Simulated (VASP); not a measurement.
Method: r2SCAN meta-GGA, VASP's PBE PAW potentials (set 64) (plane waves; VASP 6.6.1).

Input for VASP

INCAR:
```
SYSTEM=Mg2Si
PREC=Accurate; ENCUT=400; LREAL=.False.
LASPH=.True.
EDIFF=1E-6; NELM=100; ALGO=Normal
LMIXTAU=.True.
ISMEAR=1; SIGMA=0.1
METAGGA=R2SCAN
IBRION=2; NSW=60; ISIF=3
EDIFFG=-0.02
LWAVE=.False.; LCHARG=.False.
```

File KPOINTS:
```
Automatic mesh
0
Gamma
4 7 4
0 0 0
```

File POSCAR:
```
Mg2Si
1
    6.9317251274     0.0000000000     0.0000000000
   -0.0000000000     4.1625338439     0.0000000000
    0.0000000000     0.0000000000     8.0394385810
Mg Si
8 4
Direct
  0.0322890392   0.2500000000   0.8350287235
  0.9677109608   0.7500000000   0.1649712765
  0.4677109608   0.7500000000   0.3350287235
  0.5322890392   0.2500000000   0.6649712765
  0.1401690471   0.2500000000   0.4390421064
  0.8598309529   0.7500000000   0.5609578936
  0.3598309529   0.7500000000   0.9390421064
  0.6401690471   0.2500000000   0.0609578936
  0.2529428021   0.2500000000   0.1261927008
  0.7470571979   0.7500000000   0.8738072992
  0.2470571979   0.7500000000   0.6261927008
  0.7529428021   0.2500000000   0.3738072992
```

POTCAR, in this order: Mg Si (PBE.64 set). Program: vasp_std.

The run wrote:

File OUTCAR:
```
 ion  position               nearest neighbor table
   1  0.032  0.250  0.835-   9 2.80  10 2.89  10 2.89  11 3.06  11 3.06   7 3.19   7 3.19   6 3.26
                             6 3.26   8 3.27   5 3.27   2 3.40   2 3.40
   2  0.968  0.750  0.165-  10 2.80   9 2.89   9 2.89  12 3.06  12 3.06   8 3.19   8 3.19   5 3.26
                             5 3.26   7 3.27   6 3.27   1 3.40   1 3.40
   3  0.468  0.750  0.335-  11 2.80  12 2.89  12 2.89   9 3.06   9 3.06   5 3.19   5 3.19   8 3.26
                             8 3.26   6 3.27   7 3.27   4 3.40   4 3.40
   4  0.532  0.250  0.665-  12 2.80  11 2.89  11 2.89  10 3.06  10 3.06   6 3.19   6 3.19   7 3.26
                             7 3.26   5 3.27   8 3.27   3 3.40   3 3.40
   5  0.140  0.250  0.439-   9 2.63  11 2.67  11 2.67  12 2.73   6 3.01   6 3.01   3 3.19   3 3.19
                             2 3.26   2 3.26   4 3.27   1 3.27
   6  0.860  0.750  0.561-  10 2.63  12 2.67  12 2.67  11 2.73   5 3.01   5 3.01   4 3.19   4 3.19
                             1 3.26   1 3.26   3 3.27   2 3.27
   7  0.360  0.750  0.939-  11 2.63   9 2.67   9 2.67  10 2.73   8 3.01   8 3.01   1 3.19   1 3.19
                             4 3.26   4 3.26   2 3.27   3 3.27
   8  0.640  0.250  0.061-  12 2.63  10 2.67  10 2.67   9 2.73   7 3.01   7 3.01   2 3.19   2 3.19
                             3 3.26   3 3.26   1 3.27   4 3.27
   9  0.253  0.250  0.126-   5 2.63   7 2.67   7 2.67   8 2.73   1 2.80   2 2.89   2 2.89   3 3.06
                             3 3.06
  10  0.747  0.750  0.874-   6 2.63   8 2.67   8 2.67   7 2.73   2 2.80   1 2.89   1 2.89   4 3.06
                             4 3.06
  11  0.247  0.750  0.626-   7 2.63   5 2.67   5 2.67   6 2.73   3 2.80   4 2.89   4 2.89   1 3.06
                             1 3.06
  12  0.753  0.250  0.374-   8 2.63   6 2.67   6 2.67   5 2.73   4 2.80   3 2.89   3 2.89   2 3.06
                             2 3.06
  LATTYP: Found a simple orthorhombic cell.
 ALAT       =     4.1625338439
 B/A-ratio  =     1.6652657702
 C/A-ratio  =     1.9313809527
 Subroutine PRICEL returns:
 Original cell was already a primitive cell.
 Subroutine GETGRP returns: Found  8 space group operations
The static configuration has the point symmetry S_2 .
 The point group associated with its full space group is D_2h.
The dynamic configuration has the point symmetry S_2 .
 Subroutine INISYM returns: Found  8 space group operations
 Subroutine IBZKPT returns following result:
 Found     36 irreducible k-points:

 Following reciprocal coordinates:
...
```

OSZICAR:
```
       N       E                     dE             d eps       ncg     rms          rms(c)
DAV:   1     0.143801938710E+02    0.14380E+02   -0.96533E+03  1656   0.919E+02
DAV:   2    -0.691991401868E+02   -0.83579E+02   -0.77881E+02  2111   0.127E+02
DAV:   3    -0.736760613367E+02   -0.44769E+01   -0.43747E+01  2128   0.279E+01
DAV:   4    -0.737638571904E+02   -0.87796E-01   -0.87581E-01  2045   0.454E+00
DAV:   5    -0.737661498414E+02   -0.22927E-02   -0.22922E-02  2132   0.713E-01    0.812E+00
DAV:   6    -0.706571704612E+02    0.31090E+01   -0.33859E+00  1789   0.663E+00    0.529E+00
DAV:   7    -0.693107584501E+02    0.13464E+01   -0.97774E-01  2027   0.520E+00    0.280E+00
DAV:   8    -0.697676035512E+02   -0.45685E+00   -0.10314E+00  1896   0.506E+00    0.136E+00
DAV:   9    -0.696308115255E+02    0.13679E+00   -0.29567E-01  1796   0.287E+00    0.345E-01
DAV:  10    -0.696442417703E+02   -0.13430E-01   -0.24268E-02  1944   0.882E-01    0.181E-01
DAV:  11    -0.696474049597E+02   -0.31632E-02   -0.15068E-02  1887   0.651E-01    0.730E-02
DAV:  12    -0.696474746199E+02   -0.69660E-04   -0.18398E-03  2062   0.281E-01    0.868E-02
DAV:  13    -0.696476612688E+02   -0.18665E-03   -0.20088E-04  1957   0.117E-01    0.285E-02
DAV:  14    -0.696477911533E+02   -0.12988E-03   -0.12489E-03  1796   0.221E-01    0.220E-02
DAV:  15    -0.696480783575E+02   -0.28720E-03   -0.34852E-04  1817   0.120E-01    0.746E-03
DAV:  16    -0.696480299508E+02    0.48407E-04   -0.30875E-05  2062   0.414E-02    0.523E-03
DAV:  17    -0.696480360557E+02   -0.61050E-05   -0.57680E-06  1922   0.143E-02    0.105E-03
DAV:  18    -0.696480371875E+02   -0.11318E-05   -0.22070E-06  1269   0.112E-02    0.947E-04
DAV:  19    -0.696480372150E+02   -0.27473E-07   -0.31832E-07  1052   0.442E-03
   1 F= -.69648037E+02 E0= -.69647993E+02  d E =-.696480E+02
       N       E                     dE             d eps       ncg     rms          rms(c)
DAV:   1    -0.696580455939E+02   -0.10008E-01   -0.90038E-02  2048   0.127E+00    0.185E-01
DAV:   2    -0.696570013902E+02    0.10442E-02   -0.42763E-03  1957   0.295E-01    0.115E-01
DAV:   3    -0.696565614103E+02    0.43998E-03   -0.15419E-03  2083   0.166E-01    0.278E-02
DAV:   4    -0.696565539194E+02    0.74909E-05   -0.15656E-04  1887   0.669E-02    0.192E-02
DAV:   5    -0.696565480744E+02    0.58450E-05   -0.84104E-05  2048   0.580E-02    0.774E-03
DAV:   6    -0.696565510513E+02   -0.29769E-05   -0.43852E-05  1866   0.435E-02    0.412E-03
DAV:   7    -0.696565520712E+02   -0.10199E-05   -0.42403E-06  1859   0.137E-02    0.239E-03
DAV:   8    -0.696565525870E+02   -0.51579E-06   -0.24102E-06  1326   0.983E-03
   2 F= -.69656553E+02 E0= -.69656713E+02  d E =-.851537E-02
       N       E                     dE             d eps       ncg     rms          rms(c)
DAV:   1    -0.696583925534E+02   -0.18405E-02   -0.34102E-02  2069   0.782E-01    0.114E-01
DAV:   2    -0.696579930356E+02    0.39952E-03   -0.16185E-03  1929   0.181E-01    0.712E-02
DAV:   3    -0.696578220573E+02    0.17098E-03   -0.58236E-04  2083   0.102E-01    0.172E-02
DAV:   4    -0.696578183755E+02    0.36819E-05   -0.60478E-05  1873   0.415E-02    0.116E-02
DAV:   5    -0.696578153819E+02    0.29935E-05   -0.32066E-05  2034   0.358E-02    0.473E-03
DAV:   6    -0.696578160311E+02   -0.64913E-06   -0.16780E-05  1859   0.269E-02    0.254E-03
DAV:   7    -0.696578164328E+02   -0.40169E-06   -0.15498E-06  1171   0.843E-03
   3 F= -.69657816E+02 E0= -.69658064E+02  d E =-.977922E-02
       N       E                     dE             d eps       ncg     rms          rms(c)
DAV:   1    -0.696578292885E+02   -0.13257E-04   -0.25137E-04  2062   0.673E-02    0.989E-03
DAV:   2    -0.696578275137E+02    0.17748E-05   -0.11148E-05  1943   0.154E-02    0.613E-03
DAV:   3    -0.696578271470E+02    0.36669E-06   -0.47674E-06  2027   0.934E-03
   4 F= -.69657827E+02 E0= -.69658069E+02  d E =-.978993E-02
       N       E                     dE             d eps       ncg     rms          rms(c)
DAV:   1    -0.696591383568E+02   -0.13108E-02   -0.18609E-02  1859   0.619E-01    0.631E-02
DAV:   2    -0.696590899354E+02    0.48421E-04   -0.11425E-03  2049   0.162E-01    0.417E-02
DAV:   3    -0.696590597689E+02    0.30166E-04   -0.14063E-04  1958   0.514E-02    0.112E-02
DAV:   4    -0.696590668860E+02   -0.71172E-05   -0.23182E-05  1958   0.250E-02    0.661E-03
DAV:   5    -0.696590680770E+02   -0.11910E-05   -0.85042E-06  1950   0.186E-02    0.253E-03
DAV:   6    -0.696590698810E+02   -0.18040E-05   -0.83540E-06  1852   0.182E-02    0.157E-03
DAV:   7    -0.696590699697E+02   -0.88689E-07   -0.88533E-07   982   0.667E-03
   5 F= -.69659070E+02 E0= -.69659364E+02  d E =-.124282E-02
       N       E                     dE             d eps       ncg     rms          rms(c)
DAV:   1    -0.696591778391E+02   -0.10796E-03   -0.19812E-03  1859   0.202E-01    0.206E-02
DAV:   2    -0.696591742033E+02    0.36358E-05   -0.12317E-04  2049   0.533E-02    0.137E-02
DAV:   3    -0.696591729275E+02    0.12757E-05   -0.15797E-05  1937   0.174E-02    0.369E-03
DAV:   4    -0.696591742716E+02   -0.13440E-05   -0.21865E-06  1409   0.825E-03    0.209E-03
DAV:   5    -0.696591750566E+02   -0.78501E-06   -0.94310E-07   982   0.651E-03
   6 F= -.69659175E+02 E0= -.69659478E+02  d E =-.134791E-02
       N       E                     dE             d eps       ncg     rms          rms(c)
DAV:   1    -0.696595132522E+02   -0.33898E-03   -0.60056E-03  1733   0.353E-01    0.270E-02
DAV:   2    -0.696595172300E+02   -0.39778E-05   -0.35923E-04  2104   0.947E-02    0.154E-02
DAV:   3    -0.696595048027E+02    0.12427E-04   -0.24528E-05  1922   0.254E-02    0.446E-03
DAV:   4    -0.696595046946E+02    0.10809E-06   -0.82938E-06  1908   0.140E-02
   7 F= -.69659505E+02 E0= -.69659792E+02  d E =-.329638E-03
```

OUTCAR:
```
------------------------ aborting loop because EDIFF is reached ----------------------------------------
  FORCE on cell =-STRESS in cart. coord.  units (eV):
  Direction    XX          YY          ZZ          XY          YZ          ZX
  --------------------------------------------------------------------------------------
  Total       -0.0249192      0.0506495      0.0242183      0.0000000      0.0000000      0.0000000
  in kB       -0.1711028      0.3477748      0.1662902      0.0000000      0.0000000      0.0000000
  external PRESSURE =       0.1143208 kB  Pullay stress =       0.0000000 kB
  volume of cell :      233.34
      direct lattice vectors                 reciprocal lattice vectors
     6.991935639  0.000000000  0.000000000     0.143021911  0.000000000  0.000000000
    -0.000000000  4.180913482  0.000000000    -0.000000000  0.239182180  0.000000000
     0.000000000  0.000000000  7.982126713     0.000000000  0.000000000  0.125279895
 POSITION                                       TOTAL-FORCE (eV/Angst)
 -----------------------------------------------------------------------------------
      0.22573      1.04523      6.66303         0.000667      0.000000     -0.007194
      6.76620      3.13569      1.31910        -0.000667     -0.000000      0.007194
      3.27023      3.13569      2.67196        -0.000667     -0.000000     -0.007194
      3.72170      1.04523      5.31016         0.000667      0.000000      0.007194
      0.97710      1.04523      3.50618        -0.004441     -0.000000     -0.015518
      6.01483      3.13569      4.47595         0.004441      0.000000      0.015518
      2.51887      3.13569      7.49724         0.004441      0.000000     -0.015518
      4.47307      1.04523      0.48488        -0.004441     -0.000000      0.015518
      1.77029      1.04523      0.99756        -0.001845     -0.000000     -0.013237
      5.22165      3.13569      6.98456         0.001845      0.000000      0.013237
      1.72568      3.13569      4.98863         0.001845      0.000000     -0.013237
      5.26626      1.04523      2.99350        -0.001845     -0.000000      0.013237
 -----------------------------------------------------------------------------------
    total drift:                                0.000000     -0.000000     -0.000000
  FREE ENERGIE OF THE ION-ELECTRON SYSTEM (eV)
  ---------------------------------------------------
  free  energy   TOTEN  =       -69.6595046946 eV

  energy  without entropy=      -69.6603668210  energy(sigma->0) =      -69.65979207

 reached required accuracy - stopping structural energy minimisation
```
(Selected blocks of OUTCAR.)

File CONTCAR:
```
Mg2Si
   1.00000000000000
     6.9919356391919489    0.0000000000000000    0.0000000000000000
    -0.0000000000000000    4.1809134820204639    0.0000000000000000
     0.0000000000000000    0.0000000000000000    7.9821267129003788
  Mg              Si
     8     4
Direct
     0.0322850120110390    0.2500000000000000    0.8347434662465157
     0.9677149879889611    0.7500000000000000    0.1652565337534841
     0.4677149879889609    0.7500000000000000    0.3347434662465158
     0.5322850120110389    0.2500000000000000    0.6652565337534843
     0.1397469155272155    0.2500000000000000    0.4392539144773471
     0.8602530844727845    0.7500000000000000    0.5607460855226528
     0.3602530844727845    0.7500000000000000    0.9392539144773472
     0.6397469155272155    0.2500000000000000    0.0607460855226529
     0.2531903191681978    0.2500000000000000    0.1249745085934133
     0.7468096808318021    0.7500000000000000    0.8750254914065866
     0.2468096808318021    0.7500000000000000    0.6249745085934134
     0.7531903191681979    0.2500000000000000    0.3750254914065868
```

### OUTCAR
```
 val. band max:        4.4076100358   @ k =   0.2500   0.0000   0.2500

 cond. band min:       4.4389401804   @ k =   0.0000   0.2857   0.2500


 Fermi energy:         4.4136657870

 k-point     1 :       0.0000    0.0000    0.0000
  band No.  band energies     occupation
      1      -5.6774      2.00000
      2      -3.9092      2.00000
      3      -3.8508      2.00000
      4      -3.7611      2.00000
      5      -1.0897      2.00000
      6      -0.1817      2.00000
      7      -0.0405      2.00000
      8       1.0237      2.00000
      9       1.1883      2.00000
     10       2.6689      2.00000
     11       3.0527      2.00000
     12       4.1340      2.00056
     13       4.2676      2.05873
     14       4.2707      2.06126
     15       4.2969      2.06985
     16       4.6877     -0.00074
     17       5.1306     -0.00000
     18       5.4598     -0.00000
     19       6.4398      0.00000
     20       7.0104      0.00000
     21       7.1582      0.00000
     22       7.3736      0.00000
     23       7.9103      0.00000

 k-point     2 :       0.2500    0.0000    0.0000
  band No.  band energies     occupation
      1      -5.5029      2.00000
      2      -4.2654      2.00000
      3      -3.8383      2.00000
      4      -3.8063      2.00000
      5      -0.7231      2.00000
      6      -0.6598      2.00000
      7      -0.2591      2.00000
      8       1.9387      2.00000
      9       2.1752      2.00000
     10       2.8213      2.00000
     11       3.1820      2.00000
     12       3.3613      2.00000
     13       3.8729      2.00000
     14       4.0430      2.00000
     15       4.1991      2.00970
     16       4.3074      2.06094
     17       5.3029     -0.00000
     18       5.5883     -0.00000
     19       5.8333     -0.00000
     20       6.8556      0.00000
     21       6.9291      0.00000
     22       7.2992      0.00000
     23       7.5564      0.00000

 k-point     3 :       0.5000    0.0000    0.0000
...
```

The structure comes from a computed database's Mg2Si entry (Pnma); how it stands against other phases isn't given here. This run relaxes it. Symmetry was kept, so distortions that lower it aren't found. The start is the result of an earlier pass.
